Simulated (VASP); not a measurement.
Data:

```
CELL_PARAMETERS angstrom
      0.00000     2.13306     2.13306
      2.13306     0.00000     2.13306
      2.13306     2.13306     0.00000
ATOMIC_POSITIONS crystal
  Be 0.25000 0.25000 0.25000
  Be 0.75000 0.75000 0.75000
  C  0.00000 0.00000 0.00000
```

These are MS2 meta-GGA, VASP's PBE PAW potentials (set 64) (plane waves; VASP) values and carry that method's errors. Settings: 520 eV cut-off, 9×9×9 Γ-centred mesh, Gaussian smearing of 0.050 eV, potentials Be C.

Problem. Give the stress tensor in GPa (positive for a compressed cell).

Solution. 
```
6.34  0.00  0.00
0.00  6.34  0.00
0.00  0.00  6.34
```
The pressure is its mean diagonal, 6.34 GPa.

The compound is Be2C in the antifluorite structure. This cell is one point of a volume scan, at 0.97 of the reference volume.
